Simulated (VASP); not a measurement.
These are PBE GGA, VASP's PBE PAW potentials (set 64) (plane waves; VASP) values and carry that method's errors.

VASP input:

### KPOINTS
```
kpoints
0
G
 1 1 1
```

INCAR:
```
# general
SYSTEM   =  Ta2N
PREC     =  Accurate
ENCUT    =  240
LREAL    =  .FALSE.
LASPH    =  .TRUE.

# electronic loop
EDIFF    =  1E-6
NELM     =  100
ALGO     =  Normal
LMAXMIX  =  6

# smearing
ISMEAR   =  1
SIGMA    =  0.272

# functional
GGA      =  PE

# ions
IBRION   =  2
NSW      =  50
ISIF     =  2
EDIFFG   =  -0.01

# output
LWAVE    =  .FALSE.
LCHARG   =  .FALSE.
```

### POSCAR
```
Ta2N
1
    2.8916510000     0.0000000000     0.0000000000
   -1.4458250000     2.5042430000     0.0000000000
    0.0000000000     0.0000000000    16.3510660000
N Ta
1 2
Direct
 -0.0010350000  -0.0066330000   0.4978230000
  0.3519290000   0.6837400000   0.5710500000
  0.6491060000   0.3228920000   0.4311270000
```

POTCAR, in this order: N Ta_pv (PBE.64 set). Program: vasp_std.

The resulting files:

File OSZICAR:
```
...
DAV:   1    -0.368500136477E+02    0.13815E-03   -0.21193E-01    36   0.374E+00    0.161E-01
DAV:   2    -0.368503916202E+02   -0.37797E-03   -0.65651E-03    36   0.635E-01    0.941E-02
DAV:   3    -0.368504259795E+02   -0.34359E-04   -0.23644E-03    52   0.129E-01    0.666E-02
DAV:   4    -0.368504339356E+02   -0.79562E-05   -0.90718E-04    36   0.783E-02    0.297E-02
DAV:   5    -0.368504598614E+02   -0.25926E-04   -0.58885E-05    52   0.388E-02    0.643E-03
DAV:   6    -0.368504610106E+02   -0.11492E-05   -0.10556E-06    28   0.785E-03    0.397E-03
DAV:   7    -0.368504616881E+02   -0.67750E-06   -0.56848E-07    44   0.534E-03
  41 F= -.36850462E+02 E0= -.36824915E+02  d E =-.179953E-01
       N       E                     dE             d eps       ncg     rms          rms(c)
DAV:   1    -0.368555429255E+02   -0.50819E-02   -0.11731E+00    34   0.887E+00    0.423E-01
DAV:   2    -0.368577841608E+02   -0.22412E-02   -0.35997E-02    50   0.153E+00    0.249E-01
DAV:   3    -0.368581663466E+02   -0.38219E-03   -0.92800E-03    36   0.278E-01    0.160E-01
DAV:   4    -0.368582140887E+02   -0.47742E-04   -0.67549E-03    51   0.192E-01    0.812E-02
DAV:   5    -0.368582416724E+02   -0.27584E-04   -0.77931E-04    36   0.949E-02    0.131E-02
DAV:   6    -0.368582523317E+02   -0.10659E-04   -0.18774E-05    50   0.263E-02    0.983E-03
DAV:   7    -0.368582538683E+02   -0.15366E-05   -0.16331E-06    28   0.849E-03    0.522E-03
DAV:   8    -0.368582550116E+02   -0.11433E-05   -0.11854E-06    44   0.766E-03    0.118E-03
DAV:   9    -0.368582551988E+02   -0.18718E-06   -0.12232E-07    44   0.257E-03
  42 F= -.36858255E+02 E0= -.36832876E+02  d E =-.779351E-02
       N       E                     dE             d eps       ncg     rms          rms(c)
DAV:   1    -0.368577878071E+02    0.46720E-03   -0.15094E+00    34   0.101E+01    0.482E-01
DAV:   2    -0.368607998248E+02   -0.30120E-02   -0.47927E-02    50   0.174E+00    0.289E-01
DAV:   3    -0.368611889169E+02   -0.38909E-03   -0.13177E-02    44   0.318E-01    0.187E-01
DAV:   4    -0.368612580450E+02   -0.69128E-04   -0.85708E-03    36   0.215E-01    0.951E-02
DAV:   5    -0.368613086984E+02   -0.50653E-04   -0.10204E-03    52   0.113E-01    0.175E-02
DAV:   6    -0.368613183958E+02   -0.96974E-05   -0.11531E-05    44   0.245E-02    0.122E-02
DAV:   7    -0.368613223691E+02   -0.39734E-05   -0.45685E-06    52   0.148E-02    0.274E-03
DAV:   8    -0.368613229110E+02   -0.54189E-06   -0.53318E-07    36   0.514E-03
  43 F= -.36861323E+02 E0= -.36836116E+02  d E =-.108612E-01
       N       E                     dE             d eps       ncg     rms          rms(c)
DAV:   1    -0.368641113712E+02   -0.27890E-02   -0.55304E-01    34   0.623E+00    0.334E-01
DAV:   2    -0.368653481565E+02   -0.12368E-02   -0.18797E-02    34   0.115E+00    0.202E-01
DAV:   3    -0.368657103002E+02   -0.36214E-03   -0.68986E-03    36   0.237E-01    0.117E-01
DAV:   4    -0.368655494582E+02    0.16084E-03   -0.45974E-03    36   0.156E-01    0.391E-02
DAV:   5    -0.368655549806E+02   -0.55224E-05   -0.23907E-04    36   0.545E-02    0.114E-02
DAV:   6    -0.368655593459E+02   -0.43653E-05   -0.11377E-05    44   0.170E-02    0.675E-03
DAV:   7    -0.368655601708E+02   -0.82486E-06   -0.12041E-06    28   0.758E-03
  44 F= -.36865560E+02 E0= -.36840446E+02  d E =-.423726E-02
       N       E                     dE             d eps       ncg     rms          rms(c)
DAV:   1    -0.368657277097E+02   -0.16836E-03   -0.18417E-01    34   0.360E+00    0.192E-01
DAV:   2    -0.368661354483E+02   -0.40774E-03   -0.63581E-03    34   0.669E-01    0.119E-01
DAV:   3    -0.368662499601E+02   -0.11451E-03   -0.21894E-03    36   0.134E-01    0.700E-02
DAV:   4    -0.368662129493E+02    0.37011E-04   -0.14994E-03    36   0.898E-02    0.262E-02
DAV:   5    -0.368662149277E+02   -0.19784E-05   -0.10120E-04    52   0.332E-02    0.747E-03
DAV:   6    -0.368662168163E+02   -0.18886E-05   -0.14429E-06    28   0.897E-03    0.376E-03
DAV:   7    -0.368662174034E+02   -0.58708E-06   -0.63993E-07    44   0.516E-03
  45 F= -.36866217E+02 E0= -.36841160E+02  d E =-.489449E-02
       N       E                     dE             d eps       ncg     rms          rms(c)
DAV:   1    -0.368676035502E+02   -0.13867E-02   -0.18978E-01    34   0.368E+00    0.231E-01
DAV:   2    -0.368680886939E+02   -0.48514E-03   -0.70782E-03    50   0.681E-01    0.144E-01
DAV:   3    -0.368681798061E+02   -0.91112E-04   -0.15429E-03    44   0.120E-01    0.813E-02
DAV:   4    -0.368681929021E+02   -0.13096E-04   -0.19891E-03    36   0.974E-02    0.418E-02
DAV:   5    -0.368681616591E+02    0.31243E-04   -0.39977E-04    52   0.495E-02    0.616E-03
DAV:   6    -0.368681668757E+02   -0.52166E-05   -0.33008E-06    44   0.118E-02    0.337E-03
DAV:   7    -0.368681676121E+02   -0.73644E-06   -0.45545E-07    44   0.502E-03
  46 F= -.36868168E+02 E0= -.36843151E+02  d E =-.195021E-02
       N       E                     dE             d eps       ncg     rms          rms(c)
DAV:   1    -0.368682521291E+02   -0.85253E-04   -0.32657E-02    34   0.153E+00    0.952E-02
DAV:   2    -0.368683372209E+02   -0.85092E-04   -0.12726E-03    50   0.287E-01    0.589E-02
DAV:   3    -0.368683567016E+02   -0.19481E-04   -0.35520E-04    43   0.538E-02    0.331E-02
DAV:   4    -0.368683543707E+02    0.23310E-05   -0.34837E-04    36   0.412E-02    0.147E-02
DAV:   5    -0.368683518797E+02    0.24910E-05   -0.43533E-05    44   0.183E-02    0.256E-03
DAV:   6    -0.368683525575E+02   -0.67783E-06   -0.50022E-07    36   0.532E-03
  47 F= -.36868353E+02 E0= -.36843353E+02  d E =-.213515E-02
       N       E                     dE             d eps       ncg     rms          rms(c)
DAV:   1    -0.368690934150E+02   -0.74154E-03   -0.78300E-02    34   0.242E+00    0.178E-01
DAV:   2    -0.368693150377E+02   -0.22162E-03   -0.32141E-03    34   0.474E-01    0.986E-02
DAV:   3    -0.368693566794E+02   -0.41642E-04   -0.66134E-04    36   0.868E-02    0.560E-02
DAV:   4    -0.368693657095E+02   -0.90301E-05   -0.94406E-04    36   0.658E-02    0.334E-02
DAV:   5    -0.368693494452E+02    0.16264E-04   -0.20189E-04    36   0.344E-02    0.428E-03
DAV:   6    -0.368693526614E+02   -0.32162E-05   -0.55491E-06    44   0.974E-03    0.226E-03
DAV:   7    -0.368693529460E+02   -0.28457E-06   -0.13022E-07    28   0.277E-03
  48 F= -.36869353E+02 E0= -.36844377E+02  d E =-.100039E-02
       N       E                     dE             d eps       ncg     rms          rms(c)
DAV:   1    -0.368694026075E+02   -0.49946E-04   -0.13053E-02    35   0.988E-01    0.702E-02
DAV:   2    -0.368694365947E+02   -0.33987E-04   -0.53448E-04    36   0.194E-01    0.400E-02
DAV:   3    -0.368694464428E+02   -0.98481E-05   -0.12983E-04    35   0.370E-02    0.210E-02
DAV:   4    -0.368694471204E+02   -0.67758E-06   -0.15935E-04    36   0.274E-02    0.110E-02
DAV:   5    -0.368694450850E+02    0.20353E-05   -0.25915E-05    27   0.125E-02    0.178E-03
DAV:   6    -0.368694455989E+02   -0.51387E-06   -0.88856E-07    44   0.436E-03
  49 F= -.36869446E+02 E0= -.36844479E+02  d E =-.109304E-02
       N       E                     dE             d eps       ncg     rms          rms(c)
DAV:   1    -0.368699659313E+02   -0.52085E-03   -0.56469E-02    34   0.200E+00    0.138E-01
DAV:   2    -0.368701075078E+02   -0.14158E-03   -0.20376E-03    50   0.366E-01    0.815E-02
DAV:   3    -0.368701252686E+02   -0.17761E-04   -0.19370E-04    44   0.549E-02    0.424E-02
DAV:   4    -0.368701541258E+02   -0.28857E-04   -0.53869E-04    36   0.517E-02    0.234E-02
DAV:   5    -0.368701314615E+02    0.22664E-04   -0.22386E-04    52   0.317E-02    0.414E-03
DAV:   6    -0.368701348269E+02   -0.33653E-05   -0.12972E-06    44   0.769E-03    0.267E-03
DAV:   7    -0.368701351956E+02   -0.36869E-06   -0.20671E-07    44   0.331E-03
  50 F= -.36870135E+02 E0= -.36845193E+02  d E =-.689597E-03
```

**OUTCAR**
```
------------------------ aborting loop because EDIFF is reached ----------------------------------------
  FORCE on cell =-STRESS in cart. coord.  units (eV):
  Direction    XX          YY          ZZ          XY          YZ          ZX
  --------------------------------------------------------------------------------------
  Total       18.1513403     17.9020047     -7.1924341      0.0699455     -0.0276202      0.0144511
  in kB      245.6127263    242.2388714    -97.3235760      0.9464595     -0.3737390      0.1955439
  external PRESSURE =     130.1760072 kB  Pullay stress =       0.0000000 kB
  volume of cell :      118.40
      direct lattice vectors                 reciprocal lattice vectors
     2.891651000  0.000000000  0.000000000     0.345823199  0.199661066  0.000000000
    -1.445825000  2.504243000  0.000000000     0.000000000  0.399322270  0.000000000
     0.000000000  0.000000000 16.351066000     0.000000000  0.000000000  0.061158092
 POSITION                                       TOTAL-FORCE (eV/Angst)
 -----------------------------------------------------------------------------------
      1.45050      2.21290      6.80139        -0.194915      0.071992     -0.100331
     -0.00793      2.25104     10.85775         0.000664     -0.005606      0.117216
      1.44908      0.54454      6.86746         0.194251     -0.066386     -0.016885
 -----------------------------------------------------------------------------------
    total drift:                                0.000146      0.000289      0.001155
  FREE ENERGIE OF THE ION-ELECTRON SYSTEM (eV)
  ---------------------------------------------------
  free  energy   TOTEN  =       -36.8701351956 eV

  energy  without entropy=      -36.7953074936  energy(sigma->0) =      -36.84519263
```
(Selected blocks of OUTCAR.)

File CONTCAR:
```
Ta2N
   1.00000000000000
     2.8916510000000000    0.0000000000000000    0.0000000000000000
    -1.4458249999999999    2.5042430000000002    0.0000000000000000
     0.0000000000000000    0.0000000000000000   16.3510659999999994
  N               Ta
     1     2
Direct
     0.9434489482097054    0.8836617699306882    0.4159598031124564
     0.4467017481509960    0.8988906294693280    0.6640392561811512
     0.6098493036392989    0.2174466005999867    0.4200009407063852
```

**stdout**
```
...
  47 F= -.36868353E+02 E0= -.36843353E+02  d E =-.213515E-02
 curvature:  -0.20 expect dE=-0.342E-02 dE for cont linesearch -0.325E-08
 trial: gam= 0.47437 g(F)=  0.174E-01 g(S)=  0.000E+00 ort = 0.453E-04 (trialstep = 0.889E-01)
 search vector abs. value=  0.454E-01
 bond charge predicted
       N       E                     dE             d eps       ncg     rms          rms(c)
DAV:   1    -0.368690934150E+02   -0.74154E-03   -0.78300E-02    34   0.242E+00    0.178E-01
DAV:   2    -0.368693150377E+02   -0.22162E-03   -0.32141E-03    34   0.474E-01    0.986E-02
DAV:   3    -0.368693566794E+02   -0.41642E-04   -0.66134E-04    36   0.868E-02    0.560E-02
DAV:   4    -0.368693657095E+02   -0.90301E-05   -0.94406E-04    36   0.658E-02    0.334E-02
DAV:   5    -0.368693494452E+02    0.16264E-04   -0.20189E-04    36   0.344E-02    0.428E-03
DAV:   6    -0.368693526614E+02   -0.32162E-05   -0.55491E-06    44   0.974E-03    0.226E-03
DAV:   7    -0.368693529460E+02   -0.28457E-06   -0.13022E-07    28   0.277E-03
  48 F= -.36869353E+02 E0= -.36844377E+02  d E =-.100039E-02
 trial-energy change:   -0.001000  1 .order   -0.000999   -0.001550   -0.000449
 step:   0.1252(harm=  0.1252)  dis= 0.00410  next Energy=   -36.869444 (dE=-0.109E-02)
 bond charge predicted
       N       E                     dE             d eps       ncg     rms          rms(c)
DAV:   1    -0.368694026075E+02   -0.49946E-04   -0.13053E-02    35   0.988E-01    0.702E-02
DAV:   2    -0.368694365947E+02   -0.33987E-04   -0.53448E-04    36   0.194E-01    0.400E-02
DAV:   3    -0.368694464428E+02   -0.98481E-05   -0.12983E-04    35   0.370E-02    0.210E-02
DAV:   4    -0.368694471204E+02   -0.67758E-06   -0.15935E-04    36   0.274E-02    0.110E-02
DAV:   5    -0.368694450850E+02    0.20353E-05   -0.25915E-05    27   0.125E-02    0.178E-03
DAV:   6    -0.368694455989E+02   -0.51387E-06   -0.88856E-07    44   0.436E-03
  49 F= -.36869446E+02 E0= -.36844479E+02  d E =-.109304E-02
 curvature:  -0.16 expect dE=-0.172E-02 dE for cont linesearch -0.233E-08
 trial: gam= 0.60503 g(F)=  0.105E-01 g(S)=  0.000E+00 ort = 0.255E-04 (trialstep = 0.962E-01)
 search vector abs. value=  0.272E-01
 bond charge predicted
       N       E                     dE             d eps       ncg     rms          rms(c)
DAV:   1    -0.368699659313E+02   -0.52085E-03   -0.56469E-02    34   0.200E+00    0.138E-01
DAV:   2    -0.368701075078E+02   -0.14158E-03   -0.20376E-03    50   0.366E-01    0.815E-02
DAV:   3    -0.368701252686E+02   -0.17761E-04   -0.19370E-04    44   0.549E-02    0.424E-02
DAV:   4    -0.368701541258E+02   -0.28857E-04   -0.53869E-04    36   0.517E-02    0.234E-02
DAV:   5    -0.368701314615E+02    0.22664E-04   -0.22386E-04    52   0.317E-02    0.414E-03
DAV:   6    -0.368701348269E+02   -0.33653E-05   -0.12972E-06    44   0.769E-03    0.267E-03
DAV:   7    -0.368701351956E+02   -0.36869E-06   -0.20671E-07    44   0.331E-03
  50 F= -.36870135E+02 E0= -.36845193E+02  d E =-.689597E-03
 trial-energy change:   -0.000690  1 .order   -0.000689   -0.001015   -0.000363
 step:   0.1496(harm=  0.1496)  dis= 0.00384  next Energy=   -36.870235 (dE=-0.790E-03)
```

Convergence was not reached.

The run stopped at its limit of 50 ionic steps, with forces still above 0.01 eV/Å. A single k-point is far too coarse for a cell only 2.89 Å wide, so the energies, forces and stress are artefacts of the mesh. So is the path of the atoms: one Ta layer has drifted away from the rest (z = 10.86 Å against 6.87 Å), which says nothing about the stability of a real Ta2N sheet. The low cut-off adds a Pulay error to the stress; the cell itself was held fixed. The cell holds a wide vacuum, so values per volume refer to the whole cell.

The cell is a sheet with vacuum, built from a generated structure.
